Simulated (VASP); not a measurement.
All values below come from PBE GGA, VASP's PBE PAW potentials (set 64) (plane waves; VASP).

Input for VASP

INCAR:
```
SYSTEM = Nd
PREC = Accurate
ENCUT = 450
EDIFF = 1E-6
NELM = 100
ALGO = Normal
LREAL = .FALSE.
LASPH = .TRUE.
ISMEAR = -1
SIGMA = 0.05
GGA = PE
LMAXMIX = 6
LWAVE = .FALSE.
LCHARG = .FALSE.
ISIF = 2
ISPIN = 2
LORBIT = 11
```

KPOINTS:
```
Automatic
0
gamma
7 7 2
0 0 0
```

**POSCAR**
```
Nd
1
    3.7742540000     0.0000000000     0.0000000000
   -1.8871270000     3.2686000000     0.0000000000
    0.0000000000     0.0000000000    12.1050770000
Nd
4
Direct
  0.0000000000   0.0000000000   0.0000000000
  0.0000000000   0.0000000000   0.5000000000
  0.3333330000   0.6666670000   0.2500000000
  0.6666670000   0.3333330000   0.7500000000
```

POTCAR, in this order: Nd (PBE.64 set). Program: vasp_std. The INCAR's line for the spin-polarised start is left out here.

Output of the run:

**OSZICAR**
```
...
DAV:  12    -0.356634939293E+02   -0.13340E+00   -0.92307E+00  4943   0.255E+01    0.812E+01
DAV:  13    -0.425237106858E+02   -0.68602E+01   -0.83878E+00  4872   0.258E+01    0.954E+01
DAV:  14    -0.363365793263E+02    0.61871E+01   -0.38290E+00  4858   0.166E+01    0.843E+01
DAV:  15    -0.242590089668E+02    0.12078E+02   -0.29529E+01  4448   0.421E+01    0.252E+01
DAV:  16    -0.239704225124E+02    0.28859E+00   -0.87496E+00  4984   0.242E+01    0.201E+01
DAV:  17    -0.242219763348E+02   -0.25155E+00   -0.22260E+00  4857   0.940E+00    0.150E+01
DAV:  18    -0.243582238645E+02   -0.13625E+00   -0.20540E+00  4936   0.874E+00    0.137E+01
DAV:  19    -0.244914675713E+02   -0.13324E+00   -0.11732E+00  4976   0.630E+00    0.118E+01
DAV:  20    -0.245583105512E+02   -0.66843E-01   -0.11228E+00  4984   0.568E+00    0.126E+01
DAV:  21    -0.244631841724E+02    0.95126E-01   -0.63535E-01  4880   0.470E+00    0.121E+01
DAV:  22    -0.245187850852E+02   -0.55601E-01   -0.42149E-01  4992   0.196E+00    0.126E+01
DAV:  23    -0.243655824709E+02    0.15320E+00   -0.98147E-01  4784   0.692E+00    0.177E+01
DAV:  24    -0.243760975749E+02   -0.10515E-01   -0.32814E-01  4968   0.354E+00    0.173E+01
DAV:  25    -0.244854820822E+02   -0.10938E+00   -0.27289E-01  4856   0.247E+00    0.204E+01
DAV:  26    -0.247642388433E+02   -0.27876E+00   -0.10709E+00  4824   0.645E+00    0.312E+01
DAV:  27    -0.248431634474E+02   -0.78925E-01   -0.44003E-01  4912   0.266E+00    0.312E+01
DAV:  28    -0.248894685470E+02   -0.46305E-01   -0.24504E-01  4808   0.122E+00    0.330E+01
DAV:  29    -0.250993249564E+02   -0.20986E+00   -0.33419E-01  4992   0.268E+00    0.375E+01
DAV:  30    -0.250544366163E+02    0.44888E-01   -0.59016E-01  4784   0.548E+00    0.399E+01
DAV:  31    -0.246488391187E+02    0.40560E+00   -0.21549E+00  4696   0.102E+01    0.352E+01
DAV:  32    -0.247494278014E+02   -0.10059E+00   -0.14914E+00  4976   0.682E+00    0.362E+01
DAV:  33    -0.249194689300E+02   -0.17004E+00   -0.89069E-01  4808   0.290E+00    0.367E+01
DAV:  34    -0.249627592724E+02   -0.43290E-01   -0.62491E-01  4976   0.200E+00    0.372E+01
DAV:  35    -0.250241188674E+02   -0.61360E-01   -0.42423E-01  4720   0.163E+00    0.370E+01
DAV:  36    -0.250750332349E+02   -0.50914E-01   -0.26077E-01  4888   0.181E+00    0.371E+01
DAV:  37    -0.251388767427E+02   -0.63844E-01   -0.20454E-01  4728   0.331E+00    0.375E+01
DAV:  38    -0.251372924061E+02    0.15843E-02   -0.11340E-01  4824   0.148E+00    0.374E+01
DAV:  39    -0.251248056620E+02    0.12487E-01   -0.43120E-01  4817   0.564E+00    0.372E+01
DAV:  40    -0.252287431576E+02   -0.10394E+00   -0.13638E-01  4832   0.215E+00    0.386E+01
DAV:  41    -0.252521139476E+02   -0.23371E-01   -0.67687E-02  4801   0.868E-01    0.385E+01
DAV:  42    -0.252868548177E+02   -0.34741E-01   -0.17411E-01  4816   0.264E+00    0.377E+01
DAV:  43    -0.252829006051E+02    0.39542E-02   -0.75081E-02  4394   0.166E+00    0.375E+01
DAV:  44    -0.252680065138E+02    0.14894E-01   -0.15537E-01  4832   0.234E+00    0.360E+01
DAV:  45    -0.252491047916E+02    0.18902E-01   -0.76466E-02  4450   0.211E+00    0.364E+01
DAV:  46    -0.252545137975E+02   -0.54090E-02   -0.28116E-02  4984   0.729E-01    0.363E+01
DAV:  47    -0.253396756754E+02   -0.85162E-01   -0.83315E-02  4912   0.261E+00    0.351E+01
DAV:  48    -0.253914621688E+02   -0.51786E-01   -0.53482E-02  4912   0.139E+00    0.351E+01
DAV:  49    -0.253947612845E+02   -0.32991E-02   -0.24943E-02  4840   0.768E-01    0.349E+01
DAV:  50    -0.252129136318E+02    0.18185E+00   -0.31800E-01  4808   0.407E+00    0.293E+01
DAV:  51    -0.251721732102E+02    0.40740E-01   -0.57404E-01  4944   0.501E+00    0.254E+01
DAV:  52    -0.252505531815E+02   -0.78380E-01   -0.32484E-01  4560   0.394E+00    0.250E+01
DAV:  53    -0.252302582956E+02    0.20295E-01   -0.22332E-01  4912   0.338E+00    0.253E+01
DAV:  54    -0.253388561047E+02   -0.10860E+00   -0.97833E-02  4768   0.198E+00    0.253E+01
DAV:  55    -0.253614714678E+02   -0.22615E-01   -0.83531E-02  4848   0.172E+00    0.253E+01
DAV:  56    -0.255251108383E+02   -0.16364E+00   -0.82856E-01  4864   0.610E+00    0.285E+01
DAV:  57    -0.254800369497E+02    0.45074E-01   -0.16195E-01  4775   0.380E+00    0.274E+01
DAV:  58    -0.255051018399E+02   -0.25065E-01   -0.61466E-02  4960   0.160E+00    0.279E+01
DAV:  59    -0.255727044349E+02   -0.67603E-01   -0.54681E-02  4914   0.192E+00    0.282E+01
DAV:  60    -0.256304497840E+02   -0.57745E-01   -0.42616E-02  4962   0.174E+00    0.279E+01
DAV:  61    -0.257062270230E+02   -0.75777E-01   -0.22473E+00  4960   0.158E+01    0.290E+01
DAV:  62    -0.258985103471E+02   -0.19228E+00   -0.37523E-01  4659   0.637E+00    0.290E+01
DAV:  63    -0.256502994042E+02    0.24821E+00   -0.48232E-01  4897   0.596E+00    0.260E+01
DAV:  64    -0.255082457086E+02    0.14205E+00   -0.99942E-01  4936   0.776E+00    0.210E+01
DAV:  65    -0.256582397185E+02   -0.14999E+00   -0.44377E-01  4665   0.590E+00    0.224E+01
DAV:  66    -0.251677764395E+02    0.49046E+00   -0.72361E+00  4864   0.192E+01    0.129E+01
DAV:  67    -0.255929136502E+02   -0.42514E+00   -0.12869E+00  4845   0.934E+00    0.116E+01
DAV:  68    -0.256853050189E+02   -0.92391E-01   -0.45612E-01  4793   0.434E+00    0.111E+01
DAV:  69    -0.257057165073E+02   -0.20411E-01   -0.18178E-01  4917   0.201E+00    0.112E+01
DAV:  70    -0.257297338509E+02   -0.24017E-01   -0.16170E-01  4944   0.185E+00    0.109E+01
DAV:  71    -0.248759590897E+02    0.85377E+00   -0.48940E+00  4912   0.189E+01    0.139E+01
DAV:  72    -0.255132004146E+02   -0.63724E+00   -0.17208E+00  4902   0.100E+01    0.161E+01
DAV:  73    -0.261415302251E+02   -0.62833E+00   -0.16484E+00  4705   0.769E+00    0.190E+01
DAV:  74    -0.260725042923E+02    0.69026E-01   -0.75728E-01  4931   0.565E+00    0.197E+01
DAV:  75    -0.257921984522E+02    0.28031E+00   -0.39093E-01  4929   0.589E+00    0.188E+01
DAV:  76    -0.245041966905E+02    0.12880E+01   -0.49388E+00  4801   0.178E+01    0.211E+01
DAV:  77    -0.249884445952E+02   -0.48425E+00   -0.18003E+00  4931   0.920E+00    0.169E+01
DAV:  78    -0.252683211142E+02   -0.27988E+00   -0.68656E-01  4952   0.422E+00    0.175E+01
DAV:  79    -0.252271540799E+02    0.41167E-01   -0.47777E-01  4932   0.281E+00    0.185E+01
DAV:  80    -0.254253975371E+02   -0.19824E+00   -0.26828E-01  4937   0.425E+00    0.197E+01
DAV:  81    -0.256505325995E+02   -0.22514E+00   -0.84589E-01  4505   0.724E+00    0.174E+01
DAV:  82    -0.255396453718E+02    0.11089E+00   -0.42654E-01  4913   0.710E+00    0.184E+01
DAV:  83    -0.254346705326E+02    0.10497E+00   -0.37589E-01  4985   0.522E+00    0.185E+01
DAV:  84    -0.253869377189E+02    0.47733E-01   -0.63256E-01  4888   0.516E+00    0.174E+01
DAV:  85    -0.254647765352E+02   -0.77839E-01   -0.26704E-01  4889   0.464E+00    0.163E+01
DAV:  86    -0.252314940939E+02    0.23328E+00   -0.19536E+00  4873   0.120E+01    0.182E+01
DAV:  87    -0.255149986880E+02   -0.28350E+00   -0.62029E-01  4893   0.721E+00    0.184E+01
DAV:  88    -0.255638743209E+02   -0.48876E-01   -0.21108E-01  4985   0.306E+00    0.184E+01
DAV:  89    -0.255775184471E+02   -0.13644E-01   -0.22526E-01  4873   0.315E+00    0.185E+01
DAV:  90    -0.255847229589E+02   -0.72045E-02   -0.10879E-01  4977   0.182E+00    0.184E+01
DAV:  91    -0.256219034628E+02   -0.37181E-01   -0.52337E-01  4608   0.954E+00    0.191E+01
DAV:  92    -0.256391827499E+02   -0.17279E-01   -0.20028E-01  4822   0.382E+00    0.207E+01
DAV:  93    -0.255326996865E+02    0.10648E+00   -0.19715E-01  4881   0.271E+00    0.198E+01
DAV:  94    -0.255056175821E+02    0.27082E-01   -0.10658E-01  4887   0.167E+00    0.201E+01
DAV:  95    -0.254851131728E+02    0.20504E-01   -0.45478E-02  4920   0.102E+00    0.201E+01
DAV:  96    -0.250009085369E+02    0.48420E+00   -0.23485E+00  4664   0.104E+01    0.282E+01
DAV:  97    -0.249711421166E+02    0.29766E-01   -0.10665E+00  4984   0.579E+00    0.248E+01
DAV:  98    -0.250522768049E+02   -0.81135E-01   -0.37553E-01  4516   0.394E+00    0.244E+01
DAV:  99    -0.250817815159E+02   -0.29505E-01   -0.15006E-01  4992   0.130E+00    0.247E+01
DAV: 100    -0.251955608071E+02   -0.11378E+00   -0.10615E+00  4368   0.676E+00
   1 F= -.25195561E+02 E0= -.25069953E+02  d E =-.251216E+00  mag=    14.8462
```

File OUTCAR:
```
------------------------ aborting loop EDIFF was not reached (unconverged)  ----------------------------
  FORCE on cell =-STRESS in cart. coord.  units (eV):
  Direction    XX          YY          ZZ          XY          YZ          ZX
  --------------------------------------------------------------------------------------
  Total       99.3952029     99.3952124     91.2623623      0.0000000      0.0000000      0.0000000
  in kB     1066.3887391   1066.3888406    979.1333245      0.0000000      0.0000000      0.0000000
  external PRESSURE =    1037.3036347 kB  Pullay stress =       0.0000000 kB
  volume of cell :      149.33
      direct lattice vectors                 reciprocal lattice vectors
     3.774254000  0.000000000  0.000000000     0.264953021  0.152970691  0.000000000
    -1.887127000  3.268600000  0.000000000     0.000000000  0.305941382  0.000000000
     0.000000000  0.000000000 12.105077000     0.000000000  0.000000000  0.082609966
 POSITION                                       TOTAL-FORCE (eV/Angst)
 -----------------------------------------------------------------------------------
      0.00000      0.00000      0.00000         0.000000      0.000000      0.000000
      0.00000      0.00000      6.05254        -0.000000      0.000000      0.000000
     -0.00000      2.17907      3.02627        -0.000000     -0.000000      0.000000
      1.88713      1.08953      9.07881         0.000000      0.000000      0.000000
 -----------------------------------------------------------------------------------
    total drift:                               -0.000000      0.000000      0.000000
  FREE ENERGIE OF THE ION-ELECTRON SYSTEM (eV)
  ---------------------------------------------------
  free  energy   TOTEN  =       -25.1955608071 eV

  energy  without entropy=      -24.9443447211  energy(sigma->0) =      -25.06995276

 total charge

# of ion       s       p       d       f       tot
--------------------------------------------------
    1        2.021   5.376   0.450   2.396  10.243
    2        2.021   5.376   0.450   2.396  10.243
    3        2.024   5.368   0.474   4.409  12.275
    4        2.024   5.368   0.474   4.409  12.275
--------------------------------------------------
tot          8.090  21.487   1.849  13.610  45.035

 magnetization (x)

# of ion       s       p       d       f       tot
--------------------------------------------------
    1       -0.007  -0.107   0.114   2.377   2.377
    2       -0.007  -0.107   0.114   2.377   2.377
    3       -0.009  -0.099   0.127   4.389   4.408
    4       -0.009  -0.099   0.127   4.389   4.408
--------------------------------------------------
tot         -0.033  -0.412   0.482  13.533  13.571
```
(Selected blocks of OUTCAR.)

**stdout**
```
...
 -----------------------------------------------------------------------------
|                                                                             |
|           W    W    AA    RRRRR   N    N  II  N    N   GGGG   !!!           |
|           W    W   A  A   R    R  NN   N  II  NN   N  G    G  !!!           |
|           W    W  A    A  R    R  N N  N  II  N N  N  G       !!!           |
|           W WW W  AAAAAA  RRRRR   N  N N  II  N  N N  G  GGG   !            |
|           WW  WW  A    A  R   R   N   NN  II  N   NN  G    G                |
|           W    W  A    A  R    R  N    N  II  N    N   GGGG   !!!           |
|                                                                             |
|     The electronic self-consistency was not achieved in the given           |
|     number of steps (NELM). The forces and other quantities evaluated       |
|     might not be reliable so examine the results carefully. If you find     |
|     spurious results, we suggest increasing NELM, if you were close to      |
|     convergence or switching to a different ALGO or adjusting the           |
|     density mixing parameters otherwise.                                    |
|                                                                             |
 -----------------------------------------------------------------------------

 -----------------------------------------------------------------------------
|                                                                             |
|           W    W    AA    RRRRR   N    N  II  N    N   GGGG   !!!           |
|           W    W   A  A   R    R  NN   N  II  NN   N  G    G  !!!           |
|           W    W  A    A  R    R  N N  N  II  N N  N  G       !!!           |
|           W WW W  AAAAAA  RRRRR   N  N N  II  N  N N  G  GGG   !            |
|           WW  WW  A    A  R   R   N   NN  II  N   NN  G    G                |
|           W    W  A    A  R    R  N    N  II  N    N   GGGG   !!!           |
|                                                                             |
|     Your highest band is occupied at some k-points! Unless you are          |
|     performing a calculation for an insulator or semiconductor, without     |
|     unoccupied bands, you have included TOO FEW BANDS!! Please increase     |
|     the parameter NBANDS in file INCAR to ensure that the highest band      |
|     is unoccupied at all k-points. It is always recommended to include      |
|     a few unoccupied bands to accelerate the convergence of                 |
|     molecular-dynamics runs (even for insulators or semiconductors),        |
|     since the presence of unoccupied bands improves wavefunction            |
|     prediction and helps to suppress 'band-crossings'.                      |
|                                                                             |
 -----------------------------------------------------------------------------

   1 F= -.25195561E+02 E0= -.25069953E+02  d E =-.251216E+00  mag=    14.8462
```

Convergence was not reached: the energy still jumps from step to step at the last iterations. The energy, the huge pressure and the unequal site moments printed above belong to this unfinished state and are not properties of Nd.

The run starts ferromagnetic, with a moment of 3 μB on each of the four atoms; no other magnetic order was tried in it.

The structure comes from a computed database's Nd entry; how it stands against other phases isn't given here. The cell was not relaxed at this level. The run is one of a series of settings (ENCUT = 450 against the base run), some of them coarse on purpose. VASP warned that the highest band is occupied, so more bands are needed.
